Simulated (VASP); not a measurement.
# Band-edge properties of PtF2, part 2 of 3

Wanted: where the band edges of PtF2 lie, how heavy the carriers are and how strain moves the gap. The cell is generated by rule, not measured, and may not be a known phase.

VASP 6.6.1, plane waves and PAW; the level of theory is named at each step.

So far. Step 3 (Bands on a dense mesh): At 44.9 GPa the cell is away from the equilibrium volume of this level: left free, it would expand.

The structure was built from a prototype and need not be the compound's stable phase.

## 4. Bands with spin-orbit coupling

This step: PBEsol, spin-orbit coupling; plane waves and PAW (Pt, F); invented cell (VASP 6.6.1).

Spin-orbit coupling can split and shift the band edges, more so for heavy elements, so the bands are solved again with spinors.

The input, INCAR:

```
SYSTEM = PtF2
PREC = Accurate
ENCUT = 520
EDIFF = 1E-06
NELM = 100
ISMEAR = 0
SIGMA = 0.02
LREAL = .FALSE.
ALGO = Normal
GGA = PS
LNONCOLLINEAR = .TRUE.
MAGMOM = 0 0 0 0 0 0 0 0 0
NBANDS = 36
GGA_COMPAT = .FALSE.
LASPH = .TRUE.
LSORBIT = .TRUE.
LMAXMIX = 4
LORBIT = 11
LWAVE = .FALSE.
LCHARG = .FALSE.
KPAR = 4
ISIF = 2
```

The input, POSCAR:

```
PtF2
1.0
    0.0000000000      2.4978500000      2.4978500000
    2.4978500000      0.0000000000      2.4978500000
    2.4978500000      2.4978500000      0.0000000000
Pt F
1 2
Direct
    0.0000000000      0.0000000000      0.0000000000
    0.2500000000      0.2500000000      0.2500000000
    0.7500000000      0.7500000000      0.7500000000
```

The input, KPOINTS:

```
Automatic mesh
0
Gamma
10 10 10
0 0 0
```

The input, KPOINTS_OPT:

```
Line mode
16
Line-mode
Reciprocal
  0.00000000   0.00000000   0.00000000 GAMMA
  0.50000000   0.00000000   0.50000000 X

  0.50000000   0.00000000   0.50000000 X
  0.50000000   0.25000000   0.75000000 W

  0.50000000   0.25000000   0.75000000 W
  0.37500000   0.37500000   0.75000000 K

  0.37500000   0.37500000   0.75000000 K
  0.00000000   0.00000000   0.00000000 GAMMA

  0.00000000   0.00000000   0.00000000 GAMMA
  0.50000000   0.50000000   0.50000000 L

  0.50000000   0.50000000   0.50000000 L
  0.62500000   0.25000000   0.62500000 U

  0.62500000   0.25000000   0.62500000 U
  0.50000000   0.25000000   0.75000000 W

  0.50000000   0.25000000   0.75000000 W
  0.50000000   0.50000000   0.50000000 L

  0.50000000   0.50000000   0.50000000 L
  0.37500000   0.37500000   0.75000000 K

  0.62500000   0.25000000   0.62500000 U
  0.50000000   0.00000000   0.50000000 X
```

The projector-augmented-wave data sets are Pt and F (PBE family, release 64).

Launch:

```
$ mpirun -np 4 vasp_ncl
```

The log of the run:

```text
[... set-up lines as in an earlier step ...]
 entering main loop
       N       E                     dE             d eps       ncg     rms          rms(c)
DAV:   1     0.170129179442E+03    0.17013E+03   -0.13430E+04  3416   0.133E+03
DAV:   2    -0.421515847579E+01   -0.17434E+03   -0.16473E+03  3792   0.338E+02
DAV:   3    -0.122401719431E+02   -0.80250E+01   -0.78720E+01  3880   0.705E+01
DAV:   4    -0.122952768745E+02   -0.55105E-01   -0.55070E-01  3648   0.631E+00
DAV:   5    -0.122956958246E+02   -0.41895E-03   -0.41894E-03  3636   0.560E-01    0.262E+01
DAV:   6    -0.114823815399E+02    0.81331E+00   -0.23174E+00  3492   0.193E+01    0.179E+01
DAV:   7    -0.114530395944E+02    0.29342E-01   -0.24330E-01  3476   0.613E+00    0.103E+01
DAV:   8    -0.114456409280E+02    0.73987E-02   -0.17114E-02  3512   0.141E+00    0.155E+00
DAV:   9    -0.114443687140E+02    0.12722E-02   -0.21518E-03  3600   0.529E-01    0.355E-01
DAV:  10    -0.114443082487E+02    0.60465E-04   -0.32776E-04  3532   0.201E-01    0.890E-02
DAV:  11    -0.114443387812E+02   -0.30532E-04   -0.22220E-05  3464   0.411E-02    0.524E-02
DAV:  12    -0.114443389278E+02   -0.14664E-06   -0.28753E-06  3616   0.197E-02
   1 F= -.11444339E+02 E0= -.11444040E+02  d E =-.597591E-03  mag=    -0.0000    -0.0000     0.0000
 Start KPOINTS_OPT (optional k-point list driver)
k-point batch [1-47\160]
       N       E                     dE             ncg
DAV:   1     0.724865940792E+04   -0.29326E+05     3392
DAV:   2    -0.845849616359E+03   -0.80945E+04     3776
DAV:   3    -0.121092482234E+04   -0.36508E+03     3852
DAV:   4    -0.121352577312E+04   -0.26010E+01     3644
DAV:   5    -0.121354901765E+04   -0.23245E-01     3568
DAV:   6    -0.121354936311E+04   -0.34546E-03     3648
DAV:   7    -0.121354936913E+04   -0.60178E-05     3212
DAV:   8    -0.121354936934E+04   -0.21336E-06     2480
[...]
k-point batch [142-160\160]
       N       E                     dE             ncg
DAV:   1     0.266689326444E+05   -0.15362E+05     1384
DAV:   2     0.234729420702E+05   -0.31960E+04     1480
DAV:   3     0.233303471938E+05   -0.14259E+03     1636
DAV:   4     0.233293109585E+05   -0.10362E+01     1448
DAV:   5     0.233293022128E+05   -0.87457E-02     1444
DAV:   6     0.233293020844E+05   -0.12838E-03     1444
DAV:   7     0.233293020822E+05   -0.22391E-05     1332
DAV:   8     0.233293020821E+05   -0.70322E-07      980
```

Elapsed: 2.1 min, on 4 MPI ranks of Intel Xeon Platinum 8488C (Sapphire Rapids), shared host; peak memory 1.4 GiB.

From OUTCAR (step 4):

```text
The static configuration has the point symmetry O_h .

 Found     47 irreducible k-points:

   k-points           NKPTS =     47   k-points in BZ     NKDIM =     47   number of bands    NBANDS=     36

   NELECT =      24.0000    total number of electrons

 E-fermi :   7.7435

 k-point     1 :       0.0000    0.0000    0.0000
  band No.  band energies     occupation
    ...
     18       4.7621      1.00000
     19       4.7621      1.00000
     20       4.7621      1.00000
     21       7.6120      1.00000
     22       7.6120      1.00000
     23       8.4588      0.00000
     24       8.4588      0.00000
     25       8.4588      0.00000
     26       8.4588      0.00000
     27       9.1080      0.00000
    ...

 k-point     2 :       0.1000    0.0000    0.0000
  band No.  band energies     occupation
    ...
     16       1.5778      1.00000
     17       4.8274      1.00000
     18       4.8274      1.00000
     19       4.8803      1.00000
     20       4.8803      1.00000
     21       7.9890      0.00000
     22       7.9890      0.00000
     23       8.3450      0.00000
     24       8.3450      0.00000
     25       8.3708      0.00000
    ...

  Total        9.0699784      9.0699784      9.0699784      0.0000000     -0.0000000      0.0000000
  in kB      466.2166470    466.2166470    466.2166470      0.0000000     -0.0000000      0.0000000
  external PRESSURE =     466.2166470 kB  Pullay stress =       0.0000000 kB

 POSITION                                       TOTAL-FORCE (eV/Angst)
 -----------------------------------------------------------------------------------
      0.00000      0.00000      0.00000        -0.000000      0.000000      0.000000
      1.24893      1.24893      1.24893         0.000000      0.000000      0.000000
      3.74678      3.74678      3.74678        -0.000000     -0.000000     -0.000000
 -----------------------------------------------------------------------------------
    total drift:                                0.000000      0.000000      0.000000

  FREE ENERGIE OF THE ION-ELECTRON SYSTEM (eV)
  ---------------------------------------------------
  free  energy   TOTEN  =       -11.4443389278 eV

  energy  without entropy=      -11.4437413370  energy(sigma->0) =      -11.44404013

 Spin-Orbit-Coupling matrix elements
 Ion:    1  E_soc:     -1.0040840
 Ion:    2  E_soc:      0.0020581
 Ion:    3  E_soc:      0.0020581

 total charge
# of ion       s       p       d       tot
------------------------------------------
    1        0.402   0.446   8.169   9.017
    2        1.763   4.297   0.000   6.060
    3        1.763   4.297   0.000   6.060
--------------------------------------------------
tot          3.927   9.041   8.169  21.137

 magnetization (x)
# of ion       s       p       d       tot
------------------------------------------
    1       -0.000   0.000  -0.000  -0.000
    2        0.000   0.000   0.000   0.000
    3       -0.000   0.000   0.000  -0.000
--------------------------------------------------
tot         -0.000   0.000  -0.000  -0.000

 magnetization (y)
# of ion       s       p       d       tot
------------------------------------------
    1        0.000   0.000  -0.000  -0.000
    2        0.000   0.000   0.000   0.000
    3        0.000   0.000   0.000   0.000
--------------------------------------------------
tot          0.000   0.000  -0.000  -0.000

 magnetization (z)
# of ion       s       p       d       tot
------------------------------------------
    1       -0.000   0.000  -0.000  -0.000
    2        0.000   0.000   0.000   0.000
    3       -0.000   0.000   0.000  -0.000
--------------------------------------------------
tot         -0.000   0.000  -0.000  -0.000

[... 7 parts as in an earlier step ...]

[... 5 further parts left out ...]
```

LASPH is switched on together with spin-orbit coupling, so the change from the scalar run holds both.

This step gave:

* bands: 36
* irreducible k-points: 47
* free energy (TOTEN): -11.44 eV
* energy at zero smearing: -11.44 eV
* Fermi energy: 7.744 eV
* pressure: 46.62 GPa

The spin moment in the PAW sphere vanishes on all atoms.

On-site spin-orbit energy by atom:

| atom | on-site spin-orbit energy (eV) |
| --- | --- |
| Pt1 | -1.00 |
| F2 | 0.00 |
| F3 | 0.00 |

Electronic bands along the path, in eV, zero at the Fermi level; # counts the bands kept:

| point | #15 | #16 | #17 | #18 | #19 | #20 | #21 | #22 |
| --- | --- | --- | --- | --- | --- | --- | --- | --- |
| Γ | -0.13 | -0.13 | 0.72 | 0.72 | 0.72 | 0.72 | 1.36 | 1.36 |
| 0.53 of the way | -0.24 | -0.24 | -0.13 | -0.13 | 0.45 | 0.45 | 2.83 | 2.83 |
| X | -1.50 | -1.50 | -0.55 | -0.55 | -0.07 | -0.07 | 6.38 | 6.38 |
| 0.47 of the way | -1.43 | -1.43 | -0.70 | -0.70 | -0.15 | -0.15 | 6.36 | 6.36 |
| W | -1.24 | -1.24 | -1.07 | -1.07 | -0.18 | -0.18 | 6.34 | 6.34 |
| 0.47 of the way | -1.28 | -1.28 | -0.95 | -0.95 | -0.12 | -0.12 | 6.28 | 6.28 |
| K | -1.30 | -1.30 | -0.88 | -0.88 | -0.04 | -0.04 | 6.23 | 6.23 |
| 0.47 of the way | -0.44 | -0.44 | -0.39 | -0.39 | 0.61 | 0.61 | 3.32 | 3.32 |
| Γ | -0.13 | -0.13 | 0.72 | 0.72 | 0.72 | 0.72 | 1.36 | 1.36 |
| 0.53 of the way | -0.53 | -0.53 | 0.26 | 0.26 | 0.89 | 0.89 | 2.44 | 2.44 |
| L | -1.47 | -1.47 | 0.04 | 0.04 | 0.79 | 0.79 | 5.16 | 5.16 |
| 0.53 of the way | -1.35 | -1.35 | -0.46 | -0.46 | 0.35 | 0.35 | 5.58 | 5.58 |
| U | -1.30 | -1.30 | -0.88 | -0.88 | -0.04 | -0.04 | 6.23 | 6.23 |
| 0.47 of the way | -1.29 | -1.29 | -0.94 | -0.94 | -0.11 | -0.11 | 6.27 | 6.27 |
| W | -1.24 | -1.24 | -1.07 | -1.07 | -0.18 | -0.18 | 6.34 | 6.34 |
| 0.47 of the way | -1.32 | -1.32 | -0.59 | -0.59 | 0.23 | 0.23 | 5.71 | 5.71 |
| L | -1.47 | -1.47 | 0.04 | 0.04 | 0.79 | 0.79 | 5.16 | 5.16 |
| 0.47 of the way | -1.38 | -1.38 | -0.35 | -0.35 | 0.43 | 0.43 | 5.48 | 5.48 |
| K | -1.30 | -1.30 | -0.88 | -0.88 | -0.04 | -0.04 | 6.23 | 6.23 |
| jump to U | -1.30 | -1.30 | -0.88 | -0.88 | -0.04 | -0.04 | 6.23 | 6.23 |
| 0.47 of the way | -1.45 | -1.45 | -0.65 | -0.65 | -0.12 | -0.12 | 6.36 | 6.36 |
| X | -1.50 | -1.50 | -0.55 | -0.55 | -0.07 | -0.07 | 6.38 | 6.38 |

Of the projections kept (Pt, F), the largest for each band there; the rest of the weight can lie on other orbitals:

| point | #15 | #16 | #17 | #18 | #19 | #20 | #21 | #22 |
| --- | --- | --- | --- | --- | --- | --- | --- | --- |
| Γ | Pt 0.73 | Pt 0.73 | Pt 0.71 | Pt 0.71 | Pt 0.71 | Pt 0.71 | Pt 0.72 | Pt 0.72 |
| X | Pt 0.97 | Pt 0.97 | Pt 0.77 | Pt 0.77 | Pt 0.79 | Pt 0.79 | Pt 0.67 | Pt 0.67 |
| W | Pt 0.92 | Pt 0.92 | Pt 0.88 | Pt 0.88 | Pt 0.78 | Pt 0.78 | Pt 0.69 | Pt 0.69 |
| K | Pt 0.92 | Pt 0.92 | Pt 0.84 | Pt 0.84 | Pt 0.78 | Pt 0.78 | Pt 0.68 | Pt 0.68 |
| Γ | Pt 0.73 | Pt 0.73 | Pt 0.71 | Pt 0.71 | Pt 0.71 | Pt 0.71 | Pt 0.72 | Pt 0.72 |
| L | Pt 0.96 | Pt 0.96 | Pt 0.72 | Pt 0.72 | Pt 0.72 | Pt 0.72 | Pt 0.63 | Pt 0.63 |

## 5. Orbitals for bands with HSE06

This step: PBE; plane waves and PAW (Pt, F); invented cell (VASP 6.6.1).

The hybrid starts from PBE orbitals, which saves many expensive cycles.

The input, INCAR:

```
SYSTEM = PtF2
PREC = Accurate
ENCUT = 520
EDIFF = 1E-05
NELM = 100
ISMEAR = 0
SIGMA = 0.02
LREAL = .FALSE.
ALGO = Normal
GGA = PE
NBANDS = 18
LORBIT = 11
LWAVE = .TRUE.
LCHARG = .FALSE.
KPAR = 4
```

POSCAR is that of step 4.

The input, KPOINTS:

```
Automatic mesh
0
Gamma
6 6 6
0 0 0
```

Launch:

```
$ mpirun -np 4 vasp_std
```

The log of the run:

```text
[banner, memory and clock lines left out]
running    4 mpi-ranks, on    1 nodes
 distrk:  each k-point on    1 cores,    4 groups
 distr:  one band on    1 cores,    1 groups

 POSCAR found type information on POSCAR PtF
 POSCAR found :  2 types and       3 ions
 LDA part: xc-table for (Slater+PW92), standard interpolation
 POSCAR, INCAR and KPOINTS ok, starting setup
 FFT: planning ... GRIDC
 FFT: planning ... GRID_SOFT
 FFT: planning ... GRID
 WAVECAR not read
 entering main loop
       N       E                     dE             d eps       ncg     rms          rms(c)
DAV:   1     0.139955586266E+03    0.13996E+03   -0.14171E+04   608   0.132E+03
DAV:   2    -0.530838186710E+01   -0.14526E+03   -0.14199E+03   678   0.301E+02
DAV:   3    -0.104515573797E+02   -0.51432E+01   -0.51186E+01   630   0.566E+01
DAV:   4    -0.104776726356E+02   -0.26115E-01   -0.26108E-01   616   0.445E+00
DAV:   5    -0.104778638647E+02   -0.19123E-03   -0.19123E-03   634   0.390E-01    0.225E+01
DAV:   6    -0.951932617329E+01    0.95854E+00   -0.31220E+00   596   0.203E+01    0.157E+01
DAV:   7    -0.949536394304E+01    0.23962E-01   -0.25682E-01   590   0.608E+00    0.945E+00
DAV:   8    -0.949261221947E+01    0.27517E-02   -0.15371E-02   602   0.131E+00    0.121E+00
DAV:   9    -0.949179160414E+01    0.82062E-03   -0.23652E-03   602   0.535E-01    0.770E-02
DAV:  10    -0.949191580905E+01   -0.12420E-03   -0.16033E-04   590   0.111E-01    0.173E-02
DAV:  11    -0.949191952773E+01   -0.37187E-05   -0.46176E-06   478   0.170E-02
   1 F= -.94919195E+01 E0= -.94908499E+01  d E =-.213933E-02
 writing wavefunctions
```

The job ended after 5.6 s (4 MPI ranks; peak memory 0.6 GiB; 18 s of CPU time).

OUTCAR, selected parts (step 5):

```text
   k-points           NKPTS =     16   k-points in BZ     NKDIM =     16   number of bands    NBANDS=     18

   NELECT =      24.0000    total number of electrons

 E-fermi :   7.7757

 k-point     1 :       0.0000    0.0000    0.0000
  band No.  band energies     occupation
    ...
      6       1.7672      2.00000
      7       1.7672      2.00000
      8       1.7672      2.00000
      9       5.0783      2.00000
     10       5.0783      2.00000
     11       7.9141      0.00000
     12       8.7511      0.00000
     13       8.7511      0.00000
     14       8.7511      0.00000
     15      19.0037      0.00000
    ...

  Total       10.7695836     10.7695836     10.7695836     -0.0000000      0.0000000      0.0000000
  in kB      553.5800566    553.5800566    553.5800566     -0.0000000      0.0000000      0.0000000
  external PRESSURE =     553.5800566 kB  Pullay stress =       0.0000000 kB

 POSITION                                       TOTAL-FORCE (eV/Angst)
 -----------------------------------------------------------------------------------
      0.00000      0.00000      0.00000         0.000000      0.000000     -0.000000
      1.24893      1.24893      1.24893        -0.000000     -0.000000     -0.000000
      3.74678      3.74678      3.74678         0.000000      0.000000      0.000000
 -----------------------------------------------------------------------------------
    total drift:                                0.000000      0.000000      0.000000

  FREE ENERGIE OF THE ION-ELECTRON SYSTEM (eV)
  ---------------------------------------------------
  free  energy   TOTEN  =        -9.4919195277 eV

  energy  without entropy=       -9.4897801985  energy(sigma->0) =       -9.49084986

[... 6 parts as in an earlier step ...]

[... 10 further parts left out ...]
```

The k-mesh is coarse for a metal.

Numbers from this step:

| Quantity | Value |
| --- | --- |
| SCF cycles | 11 |
| bands | 18 |
| irreducible k-points | 16 |
| free energy (TOTEN) | -9.492 eV |
| energy at zero smearing | -9.491 eV |
| Fermi energy | 7.776 eV |
| pressure | 55.36 GPa |

The run ends at a pressure of 55.36 GPa.

(Part 2 of 3 ends here.)

[Lines on the potential files, build, host, timing and source positions are cut from VASP's logs without a mark.]

[Logs are printed without paths, hosts, clocks, repeated set-up lines and the standing remarks that a program may print on its own settings, such as how far it seeks lower states.]

[Hosts, paths, dates, database ids (printed as entryN), source tags and the programs' standing remarks are cut or masked in the printed files.]

[In band tables of VASP the shares of atoms and orbitals are scaled to a sum of 1 inside the atoms' spheres.]
